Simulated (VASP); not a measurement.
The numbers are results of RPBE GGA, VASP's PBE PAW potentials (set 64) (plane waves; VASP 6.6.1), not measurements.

VASP input:

### INCAR
```
ALGO  =  Normal
EDIFF  =  1E-6
EDIFFG  =  -0.02
ENCUT  =  520
GGA  =  RP
IBRION  =  2
ISIF  =  3
ISMEAR  =  0
LASPH  =  T
LCHARG  =  F
LMAXMIX  =  4
LREAL  =  F
LWAVE  =  F
NELM  =  100
NSW  =  60
PREC  =  Accurate
SIGMA  =  0.05
SYSTEM  =  MoS2
```

### POSCAR
```
MoS2
1
    1.6033921291    -2.7771563458     0.0000000000
    1.6033921291     2.7771563458     0.0000000000
   -0.0000000000     0.0000000000    14.7300153147
Mo S
2 4
Direct
  0.3333330000   0.6666670000   0.2500000000
  0.6666670000   0.3333330000   0.7500000000
  0.3333330000   0.6666670000   0.8562765655
  0.6666670000   0.3333330000   0.3562765655
  0.6666670000   0.3333330000   0.1437234345
  0.3333330000   0.6666670000   0.6437234345
```

### KPOINTS
```
Automatic mesh
0
G
  7 7 2
0 0 0
```

POTCAR, in this order: Mo_sv S (PBE.64 set). Program: vasp_std.

The run wrote:

File OUTCAR:
```
 ion  position               nearest neighbor table
   1  0.333  0.667  0.250-   4 2.42   4 2.42   5 2.42   5 2.42   4 2.42   5 2.42
   2  0.667  0.333  0.750-   3 2.42   6 2.42   3 2.42   6 2.42   3 2.42   6 2.42
   3  0.333  0.667  0.856-   2 2.42   2 2.42   2 2.42
   4  0.667  0.333  0.356-   1 2.42   1 2.42   1 2.42
   5  0.667  0.333  0.144-   1 2.42   1 2.42   1 2.42
   6  0.333  0.667  0.644-   2 2.42   2 2.42   2 2.42
  LATTYP: Found a hexagonal cell.
 ALAT       =     3.2067840103
 C/A-ratio  =     4.5933917805
 Subroutine PRICEL returns:
 Original cell was already a primitive cell.
 Subroutine GETGRP returns: Found 24 space group operations
The static configuration has the point symmetry D_3d.
 The point group associated with its full space group is D_6h.
The dynamic configuration has the point symmetry D_3d.
 Subroutine INISYM returns: Found 24 space group operations
 Subroutine IBZKPT returns following result:
 Found     16 irreducible k-points:

 Following reciprocal coordinates:
            Coordinates               Weight
  0.000000  0.000000  0.000000      1.000000
  0.142857  0.000000  0.000000      6.000000
  0.285714  0.000000  0.000000      6.000000
...
```

File OSZICAR:
```
...
       N       E                     dE             d eps       ncg     rms          rms(c)
DAV:   1    -0.419617793386E+02   -0.65348E+00   -0.27817E+01  1006   0.336E+01    0.718E+00
DAV:   2    -0.415136181388E+02    0.44816E+00   -0.52937E+00  1150   0.142E+01    0.452E+00
DAV:   3    -0.413467637724E+02    0.16685E+00   -0.62384E-01  1087   0.388E+00    0.147E+00
DAV:   4    -0.413141669200E+02    0.32597E-01   -0.15752E-01  1096   0.184E+00    0.920E-01
DAV:   5    -0.413132650563E+02    0.90186E-03   -0.89997E-03  1280   0.538E-01    0.606E-01
DAV:   6    -0.413120458860E+02    0.12192E-02   -0.35884E-03  1275   0.336E-01    0.254E-01
DAV:   7    -0.413112026163E+02    0.84327E-03   -0.24855E-03  1104   0.219E-01    0.994E-02
DAV:   8    -0.413111521670E+02    0.50449E-04   -0.11741E-04  1294   0.524E-02    0.607E-02
DAV:   9    -0.413110893448E+02    0.62822E-04   -0.82034E-05   955   0.498E-02    0.272E-02
DAV:  10    -0.413110795239E+02    0.98209E-05   -0.19592E-05  1137   0.204E-02    0.158E-02
DAV:  11    -0.413110786498E+02    0.87409E-06   -0.98292E-07   764   0.509E-03
  12 F= -.41311079E+02 E0= -.41311079E+02  d E =-.880417E-02
       N       E                     dE             d eps       ncg     rms          rms(c)
DAV:   1    -0.437174865836E+02   -0.24064E+01   -0.10593E+02   999   0.656E+01    0.153E+01
DAV:   2    -0.421689439734E+02    0.15485E+01   -0.21063E+01  1143   0.292E+01    0.935E+00
DAV:   3    -0.414549567787E+02    0.71399E+00   -0.27089E+00  1087   0.819E+00    0.319E+00
DAV:   4    -0.413300260041E+02    0.12493E+00   -0.52325E-01  1061   0.320E+00    0.221E+00
DAV:   5    -0.413183826199E+02    0.11643E-01   -0.55595E-02  1216   0.135E+00    0.148E+00
DAV:   6    -0.413096169143E+02    0.87657E-02   -0.34085E-02  1278   0.844E-01    0.489E-01
DAV:   7    -0.413068731770E+02    0.27437E-02   -0.67337E-03  1134   0.369E-01    0.205E-01
DAV:   8    -0.413060040284E+02    0.86915E-03   -0.11605E-03  1279   0.137E-01    0.156E-01
DAV:   9    -0.413054006107E+02    0.60342E-03   -0.60913E-04  1121   0.119E-01    0.573E-02
DAV:  10    -0.413051572995E+02    0.24331E-03   -0.42867E-04  1266   0.786E-02    0.141E-02
DAV:  11    -0.413051567865E+02    0.51301E-06   -0.12011E-05  1140   0.148E-02    0.114E-02
DAV:  12    -0.413051527388E+02    0.40476E-05   -0.85101E-06  1067   0.110E-02    0.407E-03
DAV:  13    -0.413051526477E+02    0.91095E-07   -0.15273E-06   855   0.634E-03
  13 F= -.41305153E+02 E0= -.41305153E+02  d E =-.287817E-02
       N       E                     dE             d eps       ncg     rms          rms(c)
DAV:   1    -0.423302807731E+02   -0.10251E+01   -0.45992E+01  1063   0.418E+01    0.801E+00
DAV:   2    -0.415337221790E+02    0.79656E+00   -0.66454E+00  1178   0.155E+01    0.463E+00
DAV:   3    -0.413697108439E+02    0.16401E+00   -0.64029E-01  1162   0.393E+00    0.159E+00
DAV:   4    -0.413309860116E+02    0.38725E-01   -0.12796E-01  1097   0.194E+00    0.131E+00
DAV:   5    -0.413168640301E+02    0.14122E-01   -0.30595E-02  1128   0.831E-01    0.692E-01
DAV:   6    -0.413109182501E+02    0.59458E-02   -0.13087E-02  1278   0.465E-01    0.160E-01
DAV:   7    -0.413101294804E+02    0.78877E-03   -0.22444E-03  1159   0.237E-01    0.313E-02
DAV:   8    -0.413099935196E+02    0.13596E-03   -0.24547E-04  1239   0.721E-02    0.417E-02
DAV:   9    -0.413099785652E+02    0.14954E-04   -0.22777E-05  1100   0.202E-02    0.197E-02
DAV:  10    -0.413099779512E+02    0.61406E-06   -0.58658E-06  1150   0.113E-02
  14 F= -.41309978E+02 E0= -.41309978E+02  d E =-.770347E-02
       N       E                     dE             d eps       ncg     rms          rms(c)
DAV:   1    -0.413640527638E+02   -0.54074E-01   -0.18631E+00  1036   0.895E+00    0.182E+00
DAV:   2    -0.413265801513E+02    0.37473E-01   -0.35522E-01  1157   0.365E+00    0.113E+00
DAV:   3    -0.413149658827E+02    0.11614E-01   -0.42030E-02  1102   0.101E+00    0.339E-01
DAV:   4    -0.413121837028E+02    0.27822E-02   -0.12179E-02  1092   0.538E-01    0.208E-01
DAV:   5    -0.413119883770E+02    0.19533E-03   -0.58711E-04  1416   0.128E-01    0.139E-01
DAV:   6    -0.413117410518E+02    0.24733E-03   -0.20792E-04  1232   0.819E-02    0.537E-02
DAV:   7    -0.413115707757E+02    0.17028E-03   -0.31413E-04  1125   0.685E-02    0.270E-02
DAV:   8    -0.413115617537E+02    0.90220E-05   -0.18504E-05  1175   0.185E-02    0.125E-02
DAV:   9    -0.413115503407E+02    0.11413E-04   -0.14055E-05  1015   0.144E-02    0.456E-03
DAV:  10    -0.413115497547E+02    0.58608E-06   -0.70808E-07   832   0.348E-03
  15 F= -.41311550E+02 E0= -.41311550E+02  d E =-.157180E-02
       N       E                     dE             d eps       ncg     rms          rms(c)
DAV:   1    -0.413622694713E+02   -0.50719E-01   -0.17883E+00  1029   0.876E+00    0.178E+00
DAV:   2    -0.413265706249E+02    0.35699E-01   -0.33971E-01  1150   0.357E+00    0.111E+00
DAV:   3    -0.413153800624E+02    0.11191E-01   -0.40531E-02  1102   0.995E-01    0.332E-01
DAV:   4    -0.413126994847E+02    0.26806E-02   -0.11705E-02  1106   0.528E-01    0.204E-01
DAV:   5    -0.413124960420E+02    0.20344E-03   -0.57042E-04  1402   0.125E-01    0.136E-01
DAV:   6    -0.413122361150E+02    0.25993E-03   -0.21066E-04  1253   0.809E-02    0.524E-02
DAV:   7    -0.413120587497E+02    0.17737E-03   -0.31528E-04  1128   0.673E-02    0.266E-02
DAV:   8    -0.413120481426E+02    0.10607E-04   -0.18077E-05  1182   0.183E-02    0.123E-02
DAV:   9    -0.413120355348E+02    0.12608E-04   -0.15689E-05  1024   0.144E-02    0.434E-03
DAV:  10    -0.413120349139E+02    0.62085E-06   -0.72206E-07   823   0.348E-03
  16 F= -.41312035E+02 E0= -.41312035E+02  d E =-.205696E-02
       N       E                     dE             d eps       ncg     rms          rms(c)
DAV:   1    -0.413134730315E+02   -0.14375E-02   -0.49039E-02   992   0.155E+00    0.362E-01
DAV:   2    -0.413126820250E+02    0.79101E-03   -0.27919E-03  1020   0.347E-01    0.896E-02
DAV:   3    -0.413124886457E+02    0.19338E-03   -0.46071E-04  1172   0.120E-01    0.504E-02
DAV:   4    -0.413124702832E+02    0.18362E-04   -0.12192E-04  1204   0.672E-02    0.268E-02
DAV:   5    -0.413124649265E+02    0.53568E-05   -0.17105E-05  1171   0.205E-02    0.159E-02
DAV:   6    -0.413124638536E+02    0.10729E-05   -0.69895E-06   993   0.124E-02    0.346E-03
DAV:   7    -0.413124633242E+02    0.52936E-06   -0.12311E-06   851   0.531E-03
  17 F= -.41312463E+02 E0= -.41312463E+02  d E =-.428410E-03
       N       E                     dE             d eps       ncg     rms          rms(c)
DAV:   1    -0.413132282732E+02   -0.76442E-03   -0.32043E-02   992   0.125E+00    0.294E-01
DAV:   2    -0.413127108302E+02    0.51744E-03   -0.18273E-03  1020   0.281E-01    0.725E-02
DAV:   3    -0.413125840538E+02    0.12678E-03   -0.30246E-04  1166   0.972E-02    0.407E-02
DAV:   4    -0.413125721025E+02    0.11951E-04   -0.79614E-05  1225   0.544E-02    0.216E-02
DAV:   5    -0.413125688059E+02    0.32967E-05   -0.11098E-05  1131   0.165E-02    0.129E-02
DAV:   6    -0.413125684657E+02    0.34017E-06   -0.47451E-06   981   0.102E-02
  18 F= -.41312568E+02 E0= -.41312568E+02  d E =-.533552E-03
       N       E                     dE             d eps       ncg     rms          rms(c)
DAV:   1    -0.413127367122E+02   -0.16791E-03   -0.39625E-03  1054   0.438E-01    0.741E-02
DAV:   2    -0.413126509673E+02    0.85745E-04   -0.61471E-04  1256   0.137E-01    0.487E-02
DAV:   3    -0.413126244937E+02    0.26474E-04   -0.10745E-04  1196   0.532E-02    0.188E-02
DAV:   4    -0.413126149805E+02    0.95132E-05   -0.25652E-05  1157   0.245E-02    0.975E-03
DAV:   5    -0.413126121063E+02    0.28742E-05   -0.34369E-06   993   0.956E-03    0.478E-03
DAV:   6    -0.413126097510E+02    0.23553E-05   -0.15174E-06   859   0.527E-03    0.167E-03
DAV:   7    -0.413126090362E+02    0.71481E-06   -0.73764E-07   724   0.316E-03
  19 F= -.41312609E+02 E0= -.41312609E+02  d E =-.405705E-04
```

### OUTCAR
```
------------------------ aborting loop because EDIFF is reached ----------------------------------------
  FORCE on cell =-STRESS in cart. coord.  units (eV):
  Direction    XX          YY          ZZ          XY          YZ          ZX
  --------------------------------------------------------------------------------------
  Total       -0.0075792     -0.0075792      0.0033166      0.0000000      0.0000000     -0.0000000
  in kB       -0.0844024     -0.0844024      0.0369336      0.0000000      0.0000000     -0.0000000
  external PRESSURE =      -0.0439571 kB  Pullay stress =       0.0000000 kB
  volume of cell :      143.87
      direct lattice vectors                 reciprocal lattice vectors
     1.604396286 -2.778895596  0.000000000     0.311643703 -0.179927595  0.000000000
     1.604396286  2.778895596 -0.000000000     0.311643703  0.179927595  0.000000000
    -0.000000000  0.000000000 16.134882120     0.000000000  0.000000000  0.061977521
 POSITION                                       TOTAL-FORCE (eV/Angst)
 -----------------------------------------------------------------------------------
      1.60440      0.92630      4.03372        -0.000000     -0.000000     -0.000000
      1.60440     -0.92630     12.10116         0.000000      0.000000     -0.000000
      1.60440      0.92630     13.66382        -0.000000     -0.000000      0.008164
      1.60440     -0.92630      5.59638        -0.000000     -0.000000      0.008164
      1.60440     -0.92630      2.47106         0.000000      0.000000     -0.008164
      1.60440      0.92630     10.53851         0.000000     -0.000000     -0.008164
 -----------------------------------------------------------------------------------
    total drift:                                0.000244      0.001750     -0.000030
  FREE ENERGIE OF THE ION-ELECTRON SYSTEM (eV)
  ---------------------------------------------------
  free  energy   TOTEN  =       -41.3126090362 eV

  energy  without entropy=      -41.3126090362  energy(sigma->0) =      -41.31260904

 reached required accuracy - stopping structural energy minimisation
```
(Selected blocks of OUTCAR.)

CONTCAR:
```
MoS2
   1.00000000000000
     1.6043962860057019   -2.7788955961373589    0.0000000000000000
     1.6043962860057015    2.7788955961373589   -0.0000000000000000
    -0.0000000000000000    0.0000000000000000   16.1348821199960675
  Mo              S
     2     4
Direct
     0.3333330000000032    0.6666669999999968    0.2500000000000000
     0.6666669999999968    0.3333330000000032    0.7500000000000000
     0.3333330000000032    0.6666669999999968    0.8468495274947208
     0.6666669999999968    0.3333330000000032    0.3468495274947210
     0.6666669999999968    0.3333330000000032    0.1531504725052719
     0.3333330000000032    0.6666669999999968    0.6531504725052792
```

OUTCAR:
```
 val. band max:        3.8168632279   @ k =   0.0000   0.0000   0.0000

 cond. band min:       5.5077746006   @ k =   0.2857   0.2857   0.0000


 Fermi energy:         4.0797957219

 k-point     1 :       0.0000    0.0000    0.0000
  band No.  band energies     occupation
      1     -57.2478      2.00000
      2     -57.2478      2.00000
      3     -31.3634      2.00000
      4     -31.3633      2.00000
      5     -31.1926      2.00000
      6     -31.1926      2.00000
      7     -31.1926      2.00000
      8     -31.1926      2.00000
      9     -10.3182      2.00000
     10     -10.3133      2.00000
     11      -9.0443      2.00000
     12      -9.0350      2.00000
     13      -1.8830      2.00000
     14      -1.8230      2.00000
     15       1.0618      2.00000
     16       1.0618      2.00000
     17       1.0619      2.00000
     18       1.0619      2.00000
     19       1.8389      2.00000
     20       2.0995      2.00000
     21       2.1399      2.00000
     22       2.1400      2.00000
     23       2.1403      2.00000
     24       2.1404      2.00000
     25       3.6208      2.00000
     26       3.8169      2.00000
     27       6.3561      0.00000
     28       6.3562      0.00000
     29       6.3566      0.00000
     30       6.3566      0.00000
     31       6.5987      0.00000

 k-point     2 :       0.1429    0.0000    0.0000
  band No.  band energies     occupation
      1     -57.2415      2.00000
      2     -57.2415      2.00000
      3     -31.3508      2.00000
      4     -31.3507      2.00000
      5     -31.2576      2.00000
      6     -31.2576      2.00000
      7     -31.2075      2.00000
      8     -31.2075      2.00000
      9     -10.0369      2.00000
     10     -10.0321      2.00000
     11      -8.9281      2.00000
     12      -8.9198      2.00000
     13      -1.5738      2.00000
     14      -1.5156      2.00000
     15       0.4851      2.00000
     16       0.4865      2.00000
     17       0.9602      2.00000
...
```

Energy and stress use the plane-wave basis of the starting cell. Without a dispersion term in the relaxation, distances and binding between the weakly bound layers, chains or molecules are unreliable, and so is what depends on them.

The compound is MoS2 in the 2H layered structure. This run relaxes it. Symmetry was kept, so distortions that lower it aren't found. The start is the result of an earlier pass. The band edges are the extremes on the 7×7×2 mesh, which misses the K point (1/3, 1/3, 0), so the gap between them can be too wide.
